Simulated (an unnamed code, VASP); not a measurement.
# Cross-check of ReSe2 (2H ReSe2 monolayer) between VASP and the unnamed code, part 2 of 2

One calculation is typed for both programs; each brings its own data sets. How far apart do they land? The structure shown is the end of the unnamed-code relaxation below.

VASP 6.6.1 and the unnamed code.

So far: Starting point; the unnamed code: relaxation, PBE, DFT+U.

**3. VASP: single point, PBE, DFT+U**

Level of this step: VASP Kohn-Sham DFT of a periodic cell, PBE, DFT+U (Re d 0.75 eV), VASP PAW PBE potentials, recommended, spin-polarised from a ferromagnetic start (one magnetic atom a cell); plane waves and PAW (Re, Se) (VASP).

The same cell, functional, mesh and smearing now go to VASP, with its own data sets.

Lines of VASP's logs that name or quote its potential files are left out.

INCAR

```
SYSTEM = ReSe2
  PREC = Accurate
  ENCUT = 520
  EDIFF = 1E-6
  ISMEAR = -1
  SIGMA = 0.05
  LREAL = .False.
  LASPH = .True.
  NELM = 150
  ALGO = Normal
  ISIF = 2
  LWAVE = .False.
  LCHARG = .False.
  ISPIN = 2
  MAGMOM = 2 0 0
  LORBIT = 11
  LMAXMIX = 4
  LDAU = .True.
  LDAUTYPE = 2
  LDAUL = 2 -1
  LDAUU = 0.75 0
  LDAUJ = 0 0
  LDAUPRINT = 1
  GGA = PE
  NBANDS = 20
```

POSCAR

```
ReSe2
1.0
    3.4272573724      0.0000000000      0.0000000000
   -1.7136286862      2.9680919498      0.0000000000
    0.0000000000      0.0000000000     16.5100000000
Re Se
1 2
Direct
    0.0000000000      0.0000000000      0.5000000000
    0.3333333333      0.6666666667      0.5953789263
    0.3333333333      0.6666666667      0.4046210737
```

KPOINTS

```
regular mesh
0
Gamma
  8 8 1
  0 0 0
```

Potentials, in the order of the species: Re and Se (PBE family, release 64).

Launch:

```console
$ mpirun -np 1 vasp_std > vasp.out
```

Numbers of over 12 decimals in the logs are rounded to 6 here.

Output:

```text
[banner, memory and clock lines left out]
POSCAR found type information on POSCAR ReSe
 POSCAR found :  2 types and       3 ions
 LDA part: xc-table for (Slater+PW92), standard interpolation
 POSCAR, INCAR and KPOINTS ok, starting setup
 FFT: planning ... GRIDC
 FFT: planning ... GRID_SOFT
 FFT: planning ... GRID
 WAVECAR not read
 entering main loop
N       E                     dE             d eps       ncg     rms          rms(c)
DAV:   1     0.958925812472E+02    0.95893E+02   -0.67346E+03  1224   0.739E+02
DAV:   2    -0.110348105140E+02   -0.10693E+03   -0.99943E+02  1288   0.164E+02
DAV:   3    -0.192948838010E+02   -0.82601E+01   -0.81019E+01  1304   0.547E+01
DAV:   4    -0.194299538549E+02   -0.13507E+00   -0.13450E+00  1196   0.618E+00
DAV:   5    -0.194366268433E+02   -0.66730E-02   -0.66716E-02  1264   0.154E+00    0.271E+01
DAV:   6    -0.188487506594E+02    0.58788E+00   -0.24445E+00  1292   0.361E+01    0.956E+00
DAV:   7    -0.186742133773E+02    0.17454E+00   -0.93575E-01  1108   0.212E+01    0.907E+00
DAV:   8    -0.185275530210E+02    0.14666E+00   -0.14982E-01  1076   0.606E+00    0.232E+00
DAV:   9    -0.185295481988E+02   -0.19952E-02   -0.53542E-02  1260   0.446E+00    0.737E-01
DAV:  10    -0.186564311056E+02   -0.12688E+00   -0.37328E-02   980   0.126E+00    0.495E-01
DAV:  11    -0.187436475535E+02   -0.87216E-01   -0.23872E-02   972   0.583E-01    0.233E-01
DAV:  12    -0.187876642182E+02   -0.44017E-01   -0.10755E-02   976   0.397E-01    0.144E-01
DAV:  13    -0.188005269910E+02   -0.12863E-01   -0.19848E-03  1012   0.179E-01    0.738E-02
DAV:  14    -0.188047890135E+02   -0.42620E-02   -0.53474E-04   992   0.104E-01    0.350E-02
DAV:  15    -0.188050660785E+02   -0.27706E-03   -0.86570E-05   964   0.521E-02    0.236E-02
DAV:  16    -0.188053716089E+02   -0.30553E-03   -0.91871E-05   860   0.521E-02    0.974E-03
DAV:  17    -0.188055627594E+02   -0.19115E-03   -0.22623E-05   924   0.204E-02    0.396E-03
DAV:  18    -0.188056292404E+02   -0.66481E-04   -0.27644E-06   860   0.643E-03    0.349E-03
DAV:  19    -0.188057125925E+02   -0.83352E-04   -0.49254E-06   860   0.926E-03    0.268E-03
DAV:  20    -0.188057456362E+02   -0.33044E-04   -0.15793E-06   840   0.428E-03    0.140E-03
DAV:  21    -0.188057628714E+02   -0.17235E-04   -0.80933E-07   804   0.514E-03    0.100E-03
DAV:  22    -0.188057682782E+02   -0.54068E-05   -0.17035E-07   832   0.266E-03    0.342E-04
DAV:  23    -0.188057691276E+02   -0.84936E-06   -0.38975E-08   812   0.314E-03
   1 F= -.18805769E+02 E0= -.18797668E+02  d E =-.162021E-01  mag=     0.8015
```

From OUTCAR (step 3):

```text
 ion  position               nearest neighbor table
   1  0.000  0.000  0.500-   2 2.53   3 2.53   2 2.53   3 2.53   2 2.53   3 2.53
   2  0.333  0.667  0.595-   1 2.53   1 2.53   1 2.53
   3  0.333  0.667  0.405-   1 2.53   1 2.53   1 2.53

The overall configuration has the point symmetry D_3h.

----------------------------------------------------------------------------------------

  volume of cell :     167.9466

  direct lattice vectors                    reciprocal lattice vectors
     3.427257372  0.000000000  0.000000000     0.291778496  0.168458393  0.000000000
    -1.713628686  2.968091950  0.000000000     0.000000000  0.336916786  0.000000000
     0.000000000  0.000000000 16.510000000     0.000000000  0.000000000  0.060569352

 Following reciprocal coordinates:
            Coordinates               Weight
  0.000000  0.000000  0.000000      1.000000
  0.125000  0.000000  0.000000      6.000000
  0.250000  0.000000  0.000000      6.000000
  0.375000  0.000000  0.000000      6.000000
  0.500000  0.000000  0.000000      3.000000
  0.125000  0.125000  0.000000      6.000000
  0.250000  0.125000  0.000000     12.000000
  0.375000  0.125000  0.000000     12.000000
  0.250000  0.250000  0.000000      6.000000
  0.375000  0.250000  0.000000      6.000000
   k-points           NKPTS =     10   k-points in BZ     NKDIM =     10   number of bands    NBANDS=     20
   number of dos      NEDOS =    301   number of ions     NIONS =      3
   total plane-waves  NPLWV =  98784
[...]
13       1.3897      0.00000
     14       2.5134      0.00000
     15       3.4766      0.00000
     16       3.4968      0.00000
     17       4.7827      0.00000
     18       5.9754      0.00000
     19       6.6602      0.00000
     20       7.9642      0.00000

 k-point     2 :       0.1250    0.0000    0.0000
  band No.  band energies     occupation
      1     -15.9787      1.00000
      2     -14.6754      1.00000
      3      -7.0943      1.00000
      4      -4.8844      1.00000
      5      -4.1457      1.00000
      6      -4.1181      1.00000
      7      -3.6716      1.00000
      8      -2.6995      1.00000
      9      -1.8135      1.00000
     10       0.5794      0.00000
     11       0.8242      0.00000
     12       1.1065      0.00000
     13       1.2873      0.00000
     14       3.1618      0.00000
     15       3.7567      0.00000
     16       4.0900      0.00000
     17       5.1386      0.00000
     18       6.6469      0.00000
     19       7.2612      0.00000
     20       7.4447      0.00000

 k-point     3 :       0.2500    0.0000    0.0000
  band No.  band energies     occupation
      1     -15.4730      1.00000
      2     -14.4347      1.00000
      3      -6.5849      1.00000
      4      -5.9369      1.00000
      5      -5.0634      1.00000
      6      -4.2392      1.00000
      7      -3.6877      1.00000
      8      -2.8611      1.00000
      9      -2.3669      1.00000
     10       0.4445      0.00000
     11       0.5726      0.00000
     12       0.7751      0.00000
     13       1.9050      0.00000
     14       3.9320      0.00000
     15       4.4951      0.00000
     16       5.0189      0.00000
     17       5.7011      0.00000
     18       6.7822      0.00000
     19       6.9079      0.00000
     20       7.4955      0.00000

 k-point     4 :       0.3750    0.0000    0.0000
  band No.  band energies     occupation
      1     -14.8731      1.00000
      2     -14.1613      1.00000
      3      -7.2319      1.00000
      4      -5.9265      1.00000
      5      -5.7808      1.00000
      6      -4.6911      1.00000
      7      -3.1946      1.00000
      8      -3.1804      1.00000
      9      -2.6428      1.00000
     10       0.2000      0.00028
     11       0.4150      0.00000
     12       1.5323      0.00000
     13       2.3381      0.00000
     14       3.6009      0.00000
     15       5.0558      0.00000
     16       5.4125      0.00000
     17       6.1335      0.00000
     18       6.2505      0.00000
     19       7.5347      0.00000
     20       7.8294      0.00000

------------------------ aborting loop because EDIFF is reached ----------------------------------------

  FORCE on cell =-STRESS in cart. coord.  units (eV):
  Direction    XX          YY          ZZ          XY          YZ          ZX
  --------------------------------------------------------------------------------------
  augment     0.89679     0.89680     0.38834     0.00001    -0.00000    -0.00000
  -------------------------------------------------------------------------------------
  Total        0.1879834      0.1879834      0.2317652      0.0000000     -0.0000000      0.0000000
  in kB        1.7933246      1.7933246      2.2109941      0.0000000     -0.0000000      0.0000000
  external PRESSURE =       1.9325478 kB  Pullay stress =       0.0000000 kB

 VOLUME and BASIS-vectors are now :
 -----------------------------------------------------------------------------
  energy-cutoff  :      520.00
  volume of cell :      167.95
      direct lattice vectors                 reciprocal lattice vectors
     3.427257372  0.000000000  0.000000000     0.291778496  0.168458393  0.000000000
    -1.713628686  2.968091950  0.000000000     0.000000000  0.336916786  0.000000000
     0.000000000  0.000000000 16.510000000     0.000000000  0.000000000  0.060569352

 POSITION                                       TOTAL-FORCE (eV/Angst)
 -----------------------------------------------------------------------------------
      0.00000      0.00000      8.25500        -0.000000      0.000000     -0.000000
     -0.00000      1.97873      9.82971        -0.000000     -0.000000      0.078077
     -0.00000      1.97873      6.68029         0.000000     -0.000000     -0.078077
 -----------------------------------------------------------------------------------
    total drift:                                0.000000     -0.000000     -0.000000

  FREE ENERGIE OF THE ION-ELECTRON SYSTEM (eV)
  ---------------------------------------------------
  free  energy   TOTEN  =       -18.8057691276 eV

  energy  without entropy=      -18.7895670046  energy(sigma->0) =      -18.79766807

 total charge
# of ion       s       p       d       tot
------------------------------------------
    1        0.506   0.506   4.854   5.866
    2        1.472   2.307   0.068   3.848
    3        1.472   2.307   0.068   3.848
--------------------------------------------------
tot          3.451   5.121   4.990  13.562

 magnetization (x)
# of ion       s       p       d       tot
------------------------------------------
    1        0.030   0.007   0.820   0.857
    2       -0.000  -0.012   0.003  -0.010
    3       -0.000  -0.012   0.003  -0.010
--------------------------------------------------
tot          0.029  -0.017   0.825   0.837

[... 6 further parts left out ...]
```

**4. Differences**

Known differences besides the potentials themselves: U acts on the PAW sphere in VASP and on atomic orbitals in the unnamed code, so only states and trends compare; the data sets hold 47 valence electrons in the unnamed code (on its PAW soft_1 files) and 19 in VASP; the cutoff is 420 eV in the unnamed code and 520 eV in VASP; the unnamed code's pressure holds a Pulay correction, VASP's none; site moments are counted in spheres of each program's own size. Total energies have different zeros and are not compared.

Compared:

```tsv
quantity	unnamed code	VASP	difference
pressure (GPa)	0.01	0.19	-0.18
total moment (μB)	0.79	0.80	-0.01
moment on Re1 (μB)	0.64	0.86	-0.22
```

Forces (eV/Å; atoms numbered as in POSCAR):

```tsv
atom	unnamed code x, y, z	VASP x, y, z
Re1	0.000, 0.000, 0.000	0.000, 0.000, 0.000
Se2	0.000, 0.000, 0.004	0.000, 0.000, 0.078
Se3	0.000, 0.000, -0.004	0.000, 0.000, -0.078
```

The forces differ by 35 meV/Å r.m.s., where the r.m.s. force is 0.002 eV/Å in the unnamed code and 0.037 eV/Å in VASP: the atoms lie near their places of rest in the unnamed code, so a percentage would say little (all taken over all components). Where the cell holds vacuum, a pressure given here is an average over it and none of the material.

**5. Summary of results**

```
r.m.s. force difference (single point, PBE, DFT+U) : 35 meV/Å
```

What this shows: The r.m.s. force difference is 35 meV/Å (single point, PBE, DFT+U). The data sets hold unlike numbers of valence electrons (47 in the unnamed code and 19 in VASP), so part of the differences may come from the potentials. What causes the difference of the single point, PBE, DFT+U pair stays open here. 1 further pair of this series is not shown here. How closely two codes agree says nothing of how well the functional describes the real material.

[Lines on the potential files, build, host, timing and source positions are cut from VASP's logs without a mark.]

[Logs are printed without paths, hosts, clocks, repeated set-up lines and the standing remarks that a program may print on its own settings, such as how far it seeks lower states.]

[Hosts, paths, dates, database ids (printed as entryN), source tags and the programs' standing remarks are cut or masked in the printed files.]

[VASP runs that did not converge can be left out without a line of their own.]
